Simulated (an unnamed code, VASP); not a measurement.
**SnTe (puckered SnTe bilayer, AB) in two plane-wave programs**

One calculation is typed for both programs; each brings its own data sets. How far apart do they land? Of the first pair: The structure shown is the start of the unnamed-code relaxation below; VASP solves that cell, so the two are compared at the walk's first step.

Method: plane waves, with VASP 6.6.1 beside it; LDA, in the unnamed code.

## (1) The structure

The cell holds 8 atoms: 4 Sn and 4 Te. Cell: a = 4.570 Å, b = 4.550 Å, c = 48.962 Å, α = 90.0°, β = 90.0°, γ = 90.0°. Vacuum lies along c.

## (2) the unnamed code: relaxation, LDA

The unnamed code runs on its default PAW (the set named soft_2) files.

The two programs are compared at the cell with which this relaxation starts, whose forces are those of its first step.

input.yaml

```yaml
crystal:
  lattice:
    - [4.57, 0.0, 0.0]
    - [0.0, 4.55, 0.0]
    - [0.0, 0.0, 48.9616000003]
  atoms:
    - { symbol: Sn, position: [0.06, 0.0, 0.4084833829] }
    - { symbol: Te, position: [0.44, 0.5, 0.4105257998] }
    - { symbol: Te, position: [0.94, 0.0, 0.4673213294] }
    - { symbol: Sn, position: [0.56, 0.5, 0.4693637463] }
    - { symbol: Sn, position: [0.06, 0.5, 0.5306362537] }
    - { symbol: Te, position: [0.44, 0.0, 0.5326786706] }
    - { symbol: Te, position: [0.94, 0.5, 0.5894742002] }
    - { symbol: Sn, position: [0.56, 0.0, 0.5915166171] }
  periodic: [true, true, false]
kpoints:
  mp_grid: { grid: [8, 8, 1] }
hamiltonian:
  xc: lda
scf:
  occupations: { method: fermi_dirac, width: 0.05 }
  convergence: { dr2_threshold: 1.0e-09 }
relax:
  f_tol: 0.004
  max_steps: 90
  cell: {}
output:
  write_potential: true
  write_density: true
  volumetric_format: npy
```

Launch:

```bash
> dft run input.yaml --threads 4 --pin off --max-ram 12288MiB --backend cpu --events-out ev --progress --plain --runs-dir out
```

Numbers of over 12 decimals in the logs are rounded to 6 here.

The log of the run:

```text
Warning: relax.cell: scf.convergence.dr2_threshold = 1e-9 eV is looser than the 2.225051285e-10 eV advised for a relaxation that steers and ends on the stress (1e-10 eV for each atom of the cell: 8, times the square of relax.cell.stress_2d_tol = 0.05 N/m over 19.0 Å (the atoms' height at the walk's start and 5 Å past either face), 2.637e-2 GPa, over a crystal's default 0.05). What an SCF threshold leaves in a stress goes as its square root, and in the free energy as the threshold itself, and one threshold admits the most on a small cell: [figures from the program's tests cut] Set scf.convergence.dr2_threshold to 2.225051285e-10 eV or tighter. [rest of the remark cut]
Engine: dft, aarch64-unknown-linux-gnu
Pseudopotentials: kind: paw
Pseudopotential: Sn, paw, valence charge 14, recommended cutoff 420 eV (normal), Sn.paw
Pseudopotential: Te, paw, valence charge 16, recommended cutoff 420 eV (normal), Te.paw
Functional definition: SPW92
  exchange = slater_x
  correlation = pw_c
Crystal: 8 atoms, lattice volume = 1018.083 Å³
Basis set: ecut = 420 eV, 19891 PW (Γ)
Bands: 72, of which v1, the nominal top of the filled ones, is band 60 counted from 1 (59 counted from 0)
Symmetry: 4 space group operations
Space group: Pmc21 (ITA 26), of the structure as read, at distance tolerance 1.0e-4 Å
k-points: 25 of 64 (time reversal used)
Non-local potential: Sn, projectors of the file, l = 0: 2, l = 1: 2, l = 2: 2, l = 3: 2
Non-local potential: Te, projectors of the file, l = 0: 2, l = 1: 2, l = 2: 2, l = 3: 2
PAW form: soft (Blöchl's): semilocal exchange-correlation on the pseudo side does not see the compensation charge
PAW frozen core: Sn, regenerated for the run's functional, and the local potential with it (the file was generated under x = pbe(κ = 0.804, μ = 0.219515), c = pbe(β = 0.066725))
PAW frozen core: Te, regenerated for the run's functional, and the local potential with it (the file was generated under x = pbe(κ = 0.804, μ = 0.219515), c = pbe(β = 0.066725))
PAW one-centre angular grid: Sn, 590 points (default); XC on 64 Gauss nodes
PAW one-centre angular grid: Te, 590 points (default); XC on 64 Gauss nodes
Initial density: superposition of atomic densities (neutral atoms: chi_scale 0, normalization atom), corrected by the library's trained network
Initial wavefunctions: pseudopotential atomic-orbital guess
Functional: x = slater, c = lda
SCF iter   1: F=—  HF=-50827.833161 eV  |F-HF|=—  |Δ(HF+E_count)|=         —  Δρ=2.73e-3  dr2=5.98e-2  ethr=1.77e-3  ⟨swp⟩=15.2  Hψ=11026  notcnv=0  defer=20
preconditioner: auto → Resta (q_TF=auto, 1.910 Å⁻¹)  ε∞=1.9  [insulator: Δε(μ)=1.082 eV  Ē_g=7.883 eV  σ=0.050 eV  W_gap=1.00  n_scr=112 (ndim 8)  ℏωp=7.4 eV  f_vac=0.730  D(μ)=0.00/eV (n_scr^D=0)  ε∞_Penn≈1.9  vacuum switching on, ρ_ref=4.5e-3 e/Å³]
SCF iter   2: F=—  HF=-50827.820894 eV  |F-HF|=—  |Δ(HF+E_count)|=   1.23e-2  Δρ=1.20e-3  dr2=5.97e-2  ethr=4.98e-5  ⟨swp⟩=3.8  Hψ=3834  notcnv=0  defer=102
SCF iter   3: F=—  HF=-50827.821209 eV  |F-HF|=—  |Δ(HF+E_count)|=   3.16e-4  Δρ=8.50e-4  dr2=6.98e-2  ethr=4.97e-5  ⟨swp⟩=3.1  Hψ=2387  notcnv=0  defer=102
SCF iter   4: F=—  HF=-50827.814079 eV  |F-HF|=—  |Δ(HF+E_count)|=   7.13e-3  Δρ=2.31e-4  dr2=4.46e-4  ethr=4.97e-5  ⟨swp⟩=2.7  Hψ=2259  notcnv=0  defer=102
SCF iter   5: F=—  HF=-50827.814006 eV  |F-HF|=—  |Δ(HF+E_count)|=   7.33e-5  Δρ=6.71e-5  dr2=6.04e-5  ethr=3.72e-7  ⟨swp⟩=4.2  Hψ=4376  notcnv=0  defer=102
SCF iter   6: F=—  HF=-50827.813999 eV  |F-HF|=—  |Δ(HF+E_count)|=   6.99e-6  Δρ=1.87e-5  dr2=3.60e-6  ethr=5.03e-8  ⟨swp⟩=2.8  Hψ=3284  notcnv=0  defer=102
SCF iter   7: F=—  HF=-50827.814055 eV  |F-HF|=—  |Δ(HF+E_count)|=   5.64e-5  Δρ=7.02e-6  dr2=6.72e-7  ethr=3.00e-9  ⟨swp⟩=3.4  Hψ=3784  notcnv=0  defer=102
SCF iter   8: F=—  HF=-50827.814056 eV  |F-HF|=—  |Δ(HF+E_count)|=   4.22e-7  Δρ=2.43e-6  dr2=1.10e-7  ethr=5.60e-10  ⟨swp⟩=3.1  Hψ=3450  notcnv=0  defer=102
SCF iter   9: F=—  HF=-50827.814056 eV  |F-HF|=—  |Δ(HF+E_count)|=   1.44e-8  Δρ=5.54e-7  dr2=5.00e-9  ethr=9.18e-11  ⟨swp⟩=3.0  Hψ=3502  notcnv=0  defer=102
SCF iter  10: F=-50827.814056 eV  HF=-50827.814056 eV  |F-HF|=2.69e-10  |Δ(HF+E_count)|=   2.59e-9  Δρ=2.14e-7  dr2=6.42e-10  ethr=1.00e-12  ⟨swp⟩=12.6  Hψ=13429  notcnv=0
SCF 1 converged in 10 iterations: F = -50827.814056 eV  dr2 = 6.42e-10
[...]
basis re-selected at this cell: Δ(F+E_penalty+E_count) = +2.306e-3 eV, ΔP = -0.009 N/m vs the last step (what re-selecting the basis moved, of the pressure what is left beyond the Pulay correction that the steps carried, after the strain that the cell walked since its last selection, with what the two solves' SCF thresholds leave and, on support functions, any second-order correction that the steps lacked; it is no measure of the basis error at this ecutwfc). The dense FFT grid was sized anew with the basis: this SCF ran on 30×30×360 points, the steps before it on 32×32×360, so part of this shift can come from that change (see relax.cell in the input reference). [rest of the remark cut]
WARN: The output density's exchange-correlation potential varies sharply where the density is thin. Do not read a vacuum level from v_tot or v_xc, or from such a field of the output density. On a cell that repeats whose density bears no net charge and no dipole along the vacuum's axis use v_es (v_loc + v_h of the components); under efield.dipole_correction with no amplitude use v_es + v_field, which holds any externa [...]
SCF converged after 7 iterations
Free energy (F): -50828.310732 eV
Harris-Foulkes:  -50828.310732 eV  (|F-HF|=2.91e-10)
Internal energy: -50828.310004 eV  (E = F + TS)
E sigma→0 (E₀):  -50828.310368 eV
Entropy (-TS):   -0.000728 eV (-0.091 meV/atom)
Fermi energy:    -4.039558 eV
--- Per-component energies (eV) ---
  E_band       = -3044.838145
  E_kinetic    = 1476.680856
  E_local      = -559095.929121  (includes V_loc(G=0)·N_el)
  E_nonlocal   = -1332.105217
  E_hartree    = 279828.393233
  E_xc         = -2015.150364
  E_vxc        = -817.471157  (∫ρ·V_xc dr)
  E_paw        = -34008.623456  (= ΣΔE_a)
  E_vpaw       = -2932.800576  (= ΣTr[D̂ρ^β])
  E_aug_tail   = -0.000774  (compensation charges beyond the density's cutoff)
  E_ewald      = 264314.010601
  E_core_change = 4.414238  (= ΣΔE_core)
  E_smearing   = -0.000728  (= −TS)
  E_closure    = -0.000000  (closes the sum)
  Σ components = -50828.310732   (vs F -50828.310732, Δ=0.00e0)
--- Forces (eV/Å), atoms counted from 1 ---
  atom   1  Sn    -0.00012390     0.00000000    -0.00014552
  atom   2  Te     0.00028433     0.00000000    -0.00002056
  atom   3  Te     0.00013825     0.00000000     0.00014772
  atom   4  Sn    -0.00029381     0.00000000    -0.00005692
  atom   5  Sn    -0.00029381     0.00000000     0.00005692
  atom   6  Te     0.00013825     0.00000000    -0.00014772
  atom   7  Te     0.00028433     0.00000000     0.00002056
  atom   8  Sn    -0.00012390     0.00000000     0.00014552
  max |Σ_I F_I| component: 9.75e-6 eV/Å
--- 2D stress c σ (N/m, compression-positive) ---
       -0.008693       0.000000       0.000000
        0.000000      -0.009940       0.000000
        0.000000       0.000000       0.000000
  P = ½ c Tr σ = -0.0093 N/m
--- Band table (eV; the first three rows and the last of 25) ---
  k-point 0: bands = [... 56 lower, -6.1734, -6.0768, -5.4067, -4.9983, -3.5530, -2.1269, -1.6356, -1.5982, ... 8 higher]
  k-point 1: bands = [... 56 lower, -6.0242, -5.8925, -5.3715, -4.9678, -3.6315, -2.0295, -1.5961, -1.4203, ... 8 higher]
  k-point 2: bands = [... 56 lower, -5.6495, -5.5925, -5.0228, -4.8761, -3.6816, -2.7551, -2.6196, -2.4444, ... 8 higher]
  k-point 24: bands = [... 56 lower, -6.2452, -6.2452, -6.2310, -6.2310, -2.0198, -2.0198, -1.7960, -1.7960, ... 8 higher]
  the weakly bound empty levels are not read free of the cell's end (no_gap_told)
--- Relaxed structure (12 steps of the walk, 10 accepted, 1 SCFs on fresh bases) ---
  F+E_penalty+E_count = -50828.31073192 eV   max|allowed force component| = 2.950e-4 eV/Å   (the final SCF, on the basis selected at the relaxed cell)
  cell:  # Å, volume = 968.5270 Å³
    - [4.484262, 0.0, 0.0]
    - [0.0, 4.411285, 0.0]
    - [0.0, 0.0, 48.9616000003]
  atoms:
    - { symbol: Sn, position: [0.013367, 0, 0.410214] }
    - { symbol: Te, position: [0.488183, 0.5, 0.408239] }
    - { symbol: Te, position: [0.987300, 0, 0.468739] }
    - { symbol: Sn, position: [0.511150, 0.5, 0.467346] }
    - { symbol: Sn, position: [0.011150, 0.5, 0.532654] }
    - { symbol: Te, position: [0.487300, 0, 0.531261] }
    - { symbol: Te, position: [0.988183, 0.5, 0.591761] }
    - { symbol: Sn, position: [0.513367, 0, 0.589786] }
```

The job ended after 13 min (4 threads of Arm Neoverse V1, shared host; peak memory 2.2 GiB).

## (3) VASP: single point, LDA, start cell, pair 1

The same cell, functional (in two slightly different forms), mesh and smearing now go to VASP, with its own data sets.

Lines of VASP's logs that name or quote its potential files are left out.

INCAR

```
SYSTEM = SnTe
PREC = Accurate
ENCUT = 400
EDIFF = 1E-06
NELM = 120
ISMEAR = -1
SIGMA = 0.05
LREAL = .FALSE.
ALGO = Normal
GGA = CA
NBANDS = 49
LORBIT = 11
LWAVE = .FALSE.
LCHARG = .FALSE.
ISIF = 2
LDIPOL = .TRUE.
IDIPOL = 3
DIPOL = 0.5 0.5 0.5
LVHAR = .TRUE.
LASPH = .TRUE.
GGA_COMPAT = .FALSE.
EFERMI = MIDGAP
NELMDL = -8
KPAR = 2
```

POSCAR

```
SnTe
1.0
    4.5700000000      0.0000000000      0.0000000000
    0.0000000000      4.5500000000      0.0000000000
    0.0000000000      0.0000000000     48.9616000000
Sn Te
4 4
Direct
    0.0600000000      0.0000000000      0.4084833829
    0.5600000000      0.5000000000      0.4693637463
    0.0600000000      0.5000000000      0.5306362537
    0.5600000000      0.0000000000      0.5915166171
    0.4400000000      0.5000000000      0.4105257998
    0.9400000000      0.0000000000      0.4673213294
    0.4400000000      0.0000000000      0.5326786706
    0.9400000000      0.5000000000      0.5894742002
```

KPOINTS

```
Automatic mesh
0
Gamma
8 8 1
0 0 0
```

PAW data sets: Sn_d and Te (LDA family, release 64).

Launch:

```bash
> mpirun -np 2 vasp_std
```

The log of the run:

```text
[banner, memory and clock lines left out]
running    2 mpi-ranks, on    1 nodes
 distrk:  each k-point on    1 cores,    2 groups
 distr:  one band on    1 cores,    1 groups

 POSCAR found type information on POSCAR SnTe
 POSCAR found :  2 types and       8 ions
 LDA part: xc-table for (Slater(with rela. corr.)+CA(PZ))
 , standard interpolation
 POSCAR, INCAR and KPOINTS ok, starting setup
 FFT: planning ... GRIDC
 FFT: planning ... GRID_SOFT
 FFT: planning ... GRID
 WAVECAR not read
 entering main loop
       N       E                     dE             d eps       ncg     rms          rms(c)
DAV:   1     0.554051817675E+03    0.55405E+03   -0.29828E+04  3106   0.106E+03
DAV:   2     0.264614450211E+02   -0.52759E+03   -0.51589E+03  2994   0.269E+02
DAV:   3    -0.315154751009E+02   -0.57977E+02   -0.57120E+02  2975   0.111E+02
DAV:   4    -0.342531936956E+02   -0.27377E+01   -0.27231E+01  3061   0.269E+01
DAV:   5    -0.343675934889E+02   -0.11440E+00   -0.11432E+00  3403   0.508E+00
DAV:   6    -0.343707575747E+02   -0.31641E-02   -0.31637E-02  3683   0.867E-01
DAV:   7    -0.343708388992E+02   -0.81324E-04   -0.81320E-04  3820   0.128E-01
DAV:   8    -0.343708414169E+02   -0.25177E-05   -0.25174E-05  3658   0.220E-02    0.102E+01
DAV:   9    -0.340599714880E+02    0.31087E+00   -0.40164E-01  3096   0.339E+00    0.666E+00
DAV:  10    -0.340122452396E+02    0.47726E-01   -0.38906E-01  3171   0.278E+00    0.976E-01
DAV:  11    -0.339969104123E+02    0.15335E-01   -0.53435E-02  2801   0.142E+00    0.826E-01
DAV:  12    -0.339968521334E+02    0.58279E-04   -0.60298E-03  2986   0.296E-01    0.552E-01
DAV:  13    -0.339960538013E+02    0.79833E-03   -0.12150E-03  3372   0.182E-01    0.252E-01
DAV:  14    -0.339960341676E+02    0.19634E-04   -0.89392E-04  3080   0.142E-01    0.503E-02
[...]
DAV:  22    -0.339976261136E+02   -0.24885E-04   -0.47395E-07  1777   0.310E-03    0.148E-03
DAV:  23    -0.339976530810E+02   -0.26967E-04   -0.67191E-07  1804   0.225E-03    0.114E-03
DAV:  24    -0.339976636820E+02   -0.10601E-04   -0.64677E-07  1820   0.160E-03    0.289E-03
DAV:  25    -0.339976665843E+02   -0.29023E-05   -0.46050E-08  1654   0.833E-04    0.164E-03
DAV:  26    -0.339976707576E+02   -0.41733E-05   -0.12064E-07  1577   0.938E-04    0.257E-04
DAV:  27    -0.339976717815E+02   -0.10239E-05   -0.21515E-08  1638   0.513E-04    0.444E-04
DAV:  28    -0.339976731436E+02   -0.13621E-05   -0.25653E-08  1520   0.397E-04    0.523E-04
DAV:  29    -0.339976735106E+02   -0.36698E-06   -0.24268E-09  1479   0.307E-04
   1 F= -.33997674E+02 E0= -.33997670E+02  d E =-.720326E-05
```

OUTCAR, selected parts (step 3):

```text
ion  position               nearest neighbor table
   1  0.060  0.000  0.408-   5 2.86   5 2.86   6 2.93   5 3.64   5 3.64
   2  0.560  0.500  0.469-   6 2.86   6 2.86   5 2.93   6 3.64   6 3.64
   3  0.060  0.500  0.531-   7 2.86   7 2.86   8 2.93   7 3.64   7 3.64
   4  0.560  0.000  0.592-   8 2.86   8 2.86   7 2.93   8 3.64   8 3.64
   5  0.440  0.500  0.411-   1 2.86   1 2.86   2 2.93   1 3.64   1 3.64
   6  0.940  0.000  0.467-   2 2.86   2 2.86   1 2.93   2 3.64   2 3.64
   7  0.440  0.000  0.533-   3 2.86   3 2.86   4 2.93   3 3.64   3 3.64
   8  0.940  0.500  0.589-   4 2.86   4 2.86   3 2.93   4 3.64   4 3.64

  LATTYP: Found a simple orthorhombic cell.
 ALAT       =     4.5500000000
 B/A-ratio  =     1.0043956044
 C/A-ratio  =    10.7607912088

 Subroutine GETGRP returns: Found  4 space group operations
 (whereof  2 operations were pure point group operations)

The static configuration has the point symmetry C_1h.
 The point group associated with its full space group is C_2v.

 Found     25 irreducible k-points:

   k-points           NKPTS =     25   k-points in BZ     NKDIM =     25   number of bands    NBANDS=     49

   dimension x,y,z NGX =    30 NGY =   30 NGZ =  320
   dimension x,y,z NGXF=    60 NGYF=   60 NGZF=  640

   ENCUT  =  400.0 eV  29.40 Ry    5.42 a.u.   7.45  7.42 79.84*2*pi/ulx,y,z

   NELECT =      80.0000    total number of electrons

 k-points in reciprocal lattice and weights: Automatic mesh
   0.00000000  0.00000000  0.00000000       0.016
   0.12500000  0.00000000  0.00000000       0.031
   0.25000000  0.00000000  0.00000000       0.031
   0.37500000  0.00000000  0.00000000       0.031
   0.50000000  0.00000000  0.00000000       0.016
   0.00000000  0.12500000  0.00000000       0.031
   0.12500000  0.12500000  0.00000000       0.062
   0.25000000  0.12500000  0.00000000       0.062
   0.37500000  0.12500000  0.00000000       0.062
[...]
0.37500000  0.50000000  0.00000000       0.031
   0.50000000  0.50000000  0.00000000       0.016

 dipolmoment           0.000000      0.000000      0.000000 electrons x Angstroem

 average (electrostatic) potential at core
       1-108.4926       2-108.5524       3-108.5524       4-108.4926       5 -96.8447
       6 -96.9143       7 -96.9143       8 -96.8447

 E-fermi :  -1.6652

 k-point     1 :       0.0000    0.0000    0.0000
  band No.  band energies     occupation
    ...
     36      -3.9376      2.00000
     37      -3.3041      2.00000
     38      -3.1811      2.00000
     39      -2.4251      2.00000
     40      -2.2019      1.99996
     41      -1.0986      0.00002
     42      -0.2843      0.00000
     43      -0.0248      0.00000
     44       0.2194      0.00000
     45       0.4218      0.00000
    ...

 k-point     2 :       0.1250    0.0000    0.0000
  band No.  band energies     occupation
    ...
     36      -3.8960      2.00000
     37      -3.1078      2.00000
     38      -3.0799      2.00000
     39      -2.4062      2.00000
     40      -2.3355      2.00000
     41      -1.0346      0.00001
     42      -0.2708      0.00000
     43       0.1101      0.00000
     44       0.1721      0.00000
     45       0.4625      0.00000
    ...

 k-point     3 :       0.2500    0.0000    0.0000
  band No.  band energies     occupation
    ...
     36      -3.8251      2.00000
     37      -2.9712      2.00000
     38      -2.9658      2.00000
     39      -2.3782      2.00000
     40      -2.3011      1.99999
     41      -0.8521      0.00000
     42      -0.8418      0.00000
     43      -0.2577      0.00000
     44       0.0166      0.00000
     45       0.4354      0.00000
    ...

  Total        2.7339542      1.4499702     -1.5243260      0.0000000      0.0000000      0.0000000
  in kB        4.3024776      2.2818467     -2.3988619      0.0000000      0.0000000      0.0000000
  external PRESSURE =       1.3951541 kB  Pullay stress =       0.0000000 kB

  energy-cutoff  :      400.00
  volume of cell :     1018.08
      direct lattice vectors                 reciprocal lattice vectors
     4.570000000  0.000000000  0.000000000     0.218818381  0.000000000  0.000000000
     0.000000000  4.550000000  0.000000000     0.000000000  0.219780220  0.000000000
     0.000000000  0.000000000 48.961600000     0.000000000  0.000000000  0.020424169

 POSITION                                       TOTAL-FORCE (eV/Angst)
 -----------------------------------------------------------------------------------
      0.27420      0.00000     20.00000        -0.872475      0.000000      0.114004
      2.55920      2.27500     22.98080        -0.763670      0.000000      0.137718
      0.27420      2.27500     25.98080        -0.763670      0.000000     -0.137718
      2.55920      0.00000     28.96160        -0.872475      0.000000     -0.114004
      2.01080      2.27500     20.10000         0.841137      0.000000      0.057397
      4.29580      0.00000     22.88080         0.795008      0.000000     -0.155357
      2.01080      0.00000     26.08080         0.795008      0.000000      0.155357
      4.29580      2.27500     28.86160         0.841137      0.000000     -0.057397
 -----------------------------------------------------------------------------------
    total drift:                                0.006483      0.000000      0.000004

  FREE ENERGIE OF THE ION-ELECTRON SYSTEM (eV)
  ---------------------------------------------------
  free  energy   TOTEN  =       -33.9976735106 eV

  energy  without entropy=      -33.9976663073  energy(sigma->0) =      -33.99766991

 vacuum level on the upper side and lower side of the slab         2.649         2.649

 total charge
# of ion       s       p       d       tot
------------------------------------------
    1        1.349   0.854   9.978  12.181
    2        1.337   0.854   9.986  12.177
    3        1.337   0.854   9.986  12.177
    4        1.349   0.854   9.978  12.181
    5        1.389   2.003   0.029   3.420
    6        1.391   1.991   0.033   3.415
    7        1.391   1.991   0.033   3.415
    8        1.389   2.003   0.029   3.420
--------------------------------------------------
tot         10.933  11.402  40.052  62.387

[... 3 further parts left out ...]
```

(Part 1 of 2 ends here.)

[Lines on the potential files, build, host, timing and source positions are cut from VASP's logs without a mark.]

[Logs are printed without paths, hosts, clocks, repeated set-up lines and the standing remarks that a program may print on its own settings, such as how far it seeks lower states.]

[Hosts, paths, dates, database ids (printed as entryN), source tags and the programs' standing remarks are cut or masked in the printed files.]

[VASP runs that did not converge can be left out without a line of their own.]
